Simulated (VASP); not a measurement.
# Sc3N2O2 in VASP: single point with PBEsol

Aim: the single point of Sc3N2O2 with PBEsol.

Everything below comes from runs of VASP 6.6.1. Logs are shortened: lines on timing, memory, paths and dates and some standing lists are left out, and cuts for length are marked.

### 1 The cell of the first run

The cell holds a slab with vacuum, 7 atoms: a = 3.350 Å, b = 3.350 Å, c = 21.700 Å, α = 90.00°, β = 90.00°, γ = 120.00°.

### 2 Single point, PBEsol, collinear spin, ferromagnetic start

Input file INCAR:

```
SYSTEM = Sc3N2O2
  PREC = Accurate
  ENCUT = 520
  EDIFF = 1E-6
  ISMEAR = -1
  SIGMA = 0.05
  LREAL = .False.
  LASPH = .True.
  NELM = 150
  ALGO = Normal
  ISIF = 2
  LWAVE = .False.
  LCHARG = .False.
  ISPIN = 2
  MAGMOM = 0.3 0.3 0 0 0 0.3 0.3
  LORBIT = 11
  LMAXMIX = 4
  GGA = PS
  NBANDS = 40
```

Input file KPOINTS:

```
regular mesh
0
Gamma
  12 12 1
  0 0 0
```

Input file POSCAR:

```
Sc3N2O2
1.0
    3.3500000000      0.0000000000      0.0000000000
   -1.6750000000      2.9011851027      0.0000000000
    0.0000000000      0.0000000000     21.7000000000
O Sc N
2 3 2
Direct
    0.6666666670      0.3333333330      0.6543778800
    0.6666666670      0.3333333330      0.3456221200
    0.3333333330      0.6666666670      0.6105990780
    0.6666666670      0.3333333330      0.5000000000
    0.0000000000      0.0000000000      0.3894009220
    0.0000000000      0.0000000000      0.5552995390
    0.3333333330      0.6666666670      0.4447004610
```

Potentials or basis: VASP PAW PBE potentials, release 64 (O, Sc_sv, N).

Run with:

```console
> cat potpaw_PBE.64/O/POTCAR potpaw_PBE.64/Sc_sv/POTCAR potpaw_PBE.64/N/POTCAR > POTCAR
> mpirun -np 1 vasp_std > vasp.out
```

OUTCAR:

```text
SYSTEM = Sc3N2O2
   PREC = Accurate
   ENCUT = 520
   EDIFF = 1E-6
   ISMEAR = -1
   LREAL = .False.
   LASPH = .True.
   NELM = 150
   ISIF = 2
   ISPIN = 2
   LORBIT = 11
   GGA = PS

 ion  position               nearest neighbor table
   1  0.667  0.333  0.654-   3 2.15   3 2.15   3 2.15
   2  0.667  0.333  0.346-   5 2.15   5 2.15   5 2.15
   3  0.333  0.667  0.611-   1 2.15   1 2.15   1 2.15   6 2.28   6 2.28   6 2.28   4 3.08   4 3.08
                             4 3.08
   4  0.667  0.333  0.500-   7 2.28   6 2.28   7 2.28   6 2.28   6 2.28   7 2.28   3 3.08   5 3.08
                             3 3.08   5 3.08   5 3.08   3 3.08
   5  0.000  0.000  0.389-   2 2.15   2 2.15   2 2.15   7 2.28   7 2.28   7 2.28   4 3.08   4 3.08
                             4 3.08
   6  0.000  0.000  0.555-   3 2.28   4 2.28   3 2.28   4 2.28   3 2.28   4 2.28
   7  0.333  0.667  0.445-   5 2.28   4 2.28   4 2.28   5 2.28   5 2.28   4 2.28

  LATTYP: Found a hexagonal cell.
 ALAT       =     3.3500000000
 C/A-ratio  =     6.4776119403

  Lattice vectors:

 A1 = (   3.3500000000,   0.0000000000,   0.0000000000)
 A2 = (  -1.6750000000,   2.9011851027,   0.0000000000)
 A3 = (   0.0000000000,   0.0000000000,  21.7000000000)

Analysis of symmetry for initial positions (statically):
=====================================================================
 Subroutine PRICEL returns:
 Original cell was already a primitive cell.

 Routine SETGRP: Setting up the symmetry group for a
 hexagonal supercell.

 Subroutine GETGRP returns: Found 12 space group operations
 (whereof  6 operations were pure point group operations)
 out of a pool of 24 trial point group operations.

The static configuration has the point symmetry C_3v.
 The point group associated with its full space group is D_3d.

Analysis of symmetry for dynamics (positions and initial velocities):
=====================================================================
 Subroutine PRICEL returns:
 Original cell was already a primitive cell.

 Routine SETGRP: Setting up the symmetry group for a
 hexagonal supercell.

 Subroutine GETGRP returns: Found 12 space group operations
 (whereof  6 operations were pure point group operations)
 out of a pool of 24 trial point group operations.

The dynamic configuration has the point symmetry C_3v.
 The point group associated with its full space group is D_3d.

Analysis of structural, dynamic, and magnetic symmetry:
=====================================================================
 Subroutine PRICEL returns:
 Original cell was already a primitive cell.

 Routine SETGRP: Setting up the symmetry group for a
 hexagonal supercell.

 Subroutine GETGRP returns: Found 12 space group operations
 (whereof  6 operations were pure point group operations)
 out of a pool of 24 trial point group operations.

The overall configuration has the point symmetry C_3v.
 The point group associated with its full space group is D_3d.

 Subroutine INISYM returns: Found 12 space group operations
 (whereof  6 operations are pure point group operations),
 and found     1 'primitive' translations

----------------------------------------------------------------------------------------

                                     Primitive cell

  volume of cell :     210.9017

  direct lattice vectors                    reciprocal lattice vectors
     3.350000000  0.000000000  0.000000000     0.298507463  0.172343364  0.000000000
    -1.675000000  2.901185103  0.000000000     0.000000000  0.344686728  0.000000000
     0.000000000  0.000000000 21.700000000     0.000000000  0.000000000  0.046082949

  length of vectors
     3.350000000  3.350000000 21.700000000     0.344686728  0.344686728  0.046082949

  position of ions in fractional coordinates (direct lattice)
     0.666666667  0.333333333  0.654377880
     0.666666667  0.333333333  0.345622120
     0.333333333  0.666666667  0.610599078
     0.666666667  0.333333333  0.500000000
     0.000000000  0.000000000  0.389400922
     0.000000000  0.000000000  0.555299539
     0.333333333  0.666666667  0.444700461

[... 56 lines left out ...]
  0.333333  0.333333  0.000000      2.000000
   k-points           NKPTS =     19   k-points in BZ     NKDIM =     19   number of bands    NBANDS=     40
   number of dos      NEDOS =    301   number of ions     NIONS =      7
   total plane-waves  NPLWV = 127008
   dimension x,y,z NGX =    28 NGY =   28 NGZ =  162
   dimension x,y,z NGXF=    56 NGYF=   56 NGZF=  324
   ions per type =               2   3   2
   NGX,Y,Z   is equivalent  to a cutoff of  13.90, 13.90, 12.41 a.u.
   NGXF,Y,Z  is equivalent  to a cutoff of  27.79, 27.79, 24.82 a.u.
 SYSTEM =  Sc3N2O2
   PREC   = accura    normal or accurate (medium, high low for compatibility)
   ISTART =      0    job   : 0-new  1-cont  2-samecut
   ICHARG =      2    charge: 1-file 2-atom 10-const
   ISPIN  =      2    spin polarized calculation?
   LNONCOLLINEAR =      F non collinear calculations
   LSORBIT =      F    spin-orbit coupling
   LASPH  =      T    aspherical Exc in radial PAW
   ENCUT  =  520.0 eV  38.22 Ry    6.18 a.u.   6.23  6.23 40.35*2*pi/ulx,y,z
   NELM   =    150;   NELMIN=  2; NELMDL= -5     # of ELM steps
   EDIFF  = 0.1E-05   stopping-criterion for ELM
   LREAL  =      F    real-space projection
   EDIFFG = 0.1E-04   stopping-criterion for IOM
   NSW    =      0    number of steps for IOM
   IBRION =     -1    ionic relax: 0-MD 1-quasi-New 2-CG
   NFREE  =      0    steps in history (QN), initial steepest desc. (CG)
   ISIF   =      2    stress and relaxation
   ISYM   =      2    0-nonsym 1-usesym 2-fastsym
   POTIM  = 0.5000    time-step for ionic-motion
   TEBEG  =    0.0;   TEEND  =   0.0 temperature during run
   PSTRESS=    0.0 pullay stress
   NELECT =      55.0000    total number of electrons
   NUPDOWN=      -1.0000    fix difference up-down
   EMIN   =  10.00;   EMAX   =-10.00  energy-range for DOS
   EFERMI =   0.00;   METHOD = LEGACY
   ISMEAR =    -1;   SIGMA  =   0.05  broadening in eV -4-tet -1-fermi 0-gaus
   EFERMI_NEDOS =   21; number of points for ismear=-14 and -15
   IALGO  =     38    algorithm
   IMIX   =      4    mixing-type and parameters
     AMIX     =   0.40;   BMIX     =  1.00
     AMIX_MAG =   1.60;   BMIX_MAG =  1.00
  volume/ion in A,a.u.               =      30.13       203.32
  Fermi-wavevector in a.u.,A,eV,Ry     =   1.045929  1.976520 14.884345  1.093968
  Thomas-Fermi vector in A             =   2.180746
   LORBIT       =     11    0 simple, 1 ext, 2 COOP (PROOUT), +10 PAW based schemes
   GGA     = PS    functional components
   LHFCALC =     F    Hartree Fock is set to
   AEXX    =    0.0000 exact exchange contribution
   IVDW    =     0    specifies the selected vdW correction
   LEPSILON=     F    determine dielectric tensor
   LRPA    =     F    only Hartree local field effects (RPA)
 spin polarized calculation
  energy-cutoff  :      520.00
  volume of cell :      210.90
 maximum number of plane-waves:      5721
 NGX is ok and might be reduce to    28
   NGX = 13   NGY = 13   NGZ = 81

 number of electron      55.0000001 magnetization       0.4312629

 Free energy of the ion-electron system (eV)
  ---------------------------------------------------
  ext. energy  EPLUGINS =         0.00000000
  ---------------------------------------------------
  free energy    TOTEN  =       -62.58736079 eV

  energy without entropy =      -62.55149175  energy(sigma->0) =      -62.56942627

 E-fermi :  -3.5912     XC(G=0):  -4.9974

 val. band max:       -3.5958820347   @ k =   0.4167   0.0833   0.0000
 cond. band min:      -3.5886148158   @ k =   0.2500   0.0000   0.0000
 fundamental gap:      0.0072672190
 Fermi energy:        -3.5912438607

 spin component 1

 k-point     1 :       0.0000    0.0000    0.0000
  band No.  band energies     occupation
      1     -51.2269      1.00000
      2     -50.8061      1.00000
      3     -50.8003      1.00000
      4     -30.2409      1.00000
      5     -29.8088      1.00000
      6     -29.8088      1.00000
[... 787 lines left out ...]
     38       2.8305      0.00000
     39       2.8305      0.00000
 Fermi energy:        -3.5912438607

 spin component 2

 k-point     1 :       0.0000    0.0000    0.0000
  band No.  band energies     occupation
      1     -51.2283      1.00000
      2     -50.8164      1.00000
      3     -50.8105      1.00000
      4     -30.2400      1.00000
      5     -29.8118      1.00000
      6     -29.8118      1.00000
[... 787 lines left out ...]
     38       2.8490      0.00000
     39       2.8490      0.00000
 [bands above 39 left out]

------------------------ aborting loop because EDIFF is reached ----------------------------------------

  FORCE on cell =-STRESS in cart. coord.  units (eV):
  Direction    XX          YY          ZZ          XY          YZ          ZX
  --------------------------------------------------------------------------------------
  -------------------------------------------------------------------------------------
  Total       -9.1798015     -9.1798015      1.5034781      0.0000000      0.0000000      0.0000000
  in kB      -69.7371019    -69.7371019     11.4216197      0.0000000      0.0000000      0.0000000
  external PRESSURE =     -42.6841947 kB  Pullay stress =       0.0000000 kB

 VOLUME and BASIS-vectors are now :
 -----------------------------------------------------------------------------
  energy-cutoff  :      520.00
  volume of cell :      210.90
      direct lattice vectors                 reciprocal lattice vectors
     3.350000000  0.000000000  0.000000000     0.298507463  0.172343364  0.000000000
    -1.675000000  2.901185103  0.000000000     0.000000000  0.344686728  0.000000000
     0.000000000  0.000000000 21.700000000     0.000000000  0.000000000  0.046082949

 POSITION                                       TOTAL-FORCE (eV/Angst)
 -----------------------------------------------------------------------------------
      1.67500      0.96706     14.20000        -0.000000     -0.000000     -1.888144
      1.67500      0.96706      7.50000         0.000000     -0.000000      1.888144
     -0.00000      1.93412     13.25000         0.000000     -0.000000      3.561996
      1.67500      0.96706     10.85000        -0.000000     -0.000000      0.000000
      0.00000      0.00000      8.45000        -0.000000     -0.000000     -3.561996
      0.00000      0.00000     12.05000         0.000000      0.000000     -1.184499
     -0.00000      1.93412      9.65000        -0.000000     -0.000000      1.184499
 -----------------------------------------------------------------------------------
    total drift:                               -0.000001      0.000001     -0.000008

  FREE ENERGIE OF THE ION-ELECTRON SYSTEM (eV)
  ---------------------------------------------------
  free  energy   TOTEN  =       -62.5873607937 eV

  energy  without entropy=      -62.5514917483  energy(sigma->0) =      -62.56942627

 total charge

# of ion       s       p       d       tot
------------------------------------------
    1        1.570   3.343   0.000   4.912
    2        1.570   3.343   0.000   4.912
    3        2.201   6.229   1.059   9.489
    4        2.209   6.238   1.119   9.566
    5        2.201   6.229   1.059   9.489
    6        1.248   2.402   0.000   3.651
    7        1.248   2.402   0.000   3.651
--------------------------------------------------
tot         12.247  30.187   3.236  45.670

 magnetization (x)

# of ion       s       p       d       tot
------------------------------------------
    1        0.001   0.109   0.000   0.110
    2        0.001   0.109   0.000   0.110
    3       -0.001   0.002  -0.015  -0.014
    4       -0.001   0.004  -0.004  -0.001
    5       -0.001   0.002  -0.015  -0.014
    6        0.002   0.068   0.000   0.070
    7        0.002   0.068   0.000   0.070
--------------------------------------------------
tot          0.004   0.360  -0.033   0.331
```

It took 18 min on 1 thread of Intel Xeon Platinum 8259CL at 2.50GHz (Skylake/Cascade Lake), shared host; peak memory 0.57 GiB.

Results:

| Item | Value |
| --- | --- |
| Free energy | -62.5874 eV |
| Largest force | 3.562 eV/Å |
| Net moment | 0.43 μB per cell |
| Site moments | O +0.11; Sc -0.01, -0.00 (each value once); N +0.07 μB |
| Valence electrons inside the program's atomic spheres | O 4.91; Sc 9.49, 9.57 (each value once); N 3.65 |

Forces on the atoms (eV/Å):
```
O    0.000  0.000 -1.888
O    0.000  0.000  1.888
Sc   0.000  0.000  3.562
Sc   0.000  0.000  0.000
Sc   0.000  0.000 -3.562
N    0.000  0.000 -1.184
N    0.000  0.000  1.184
```

Caveat: the PAW data sets were made with another functional, which shifts forces and pressure a little.
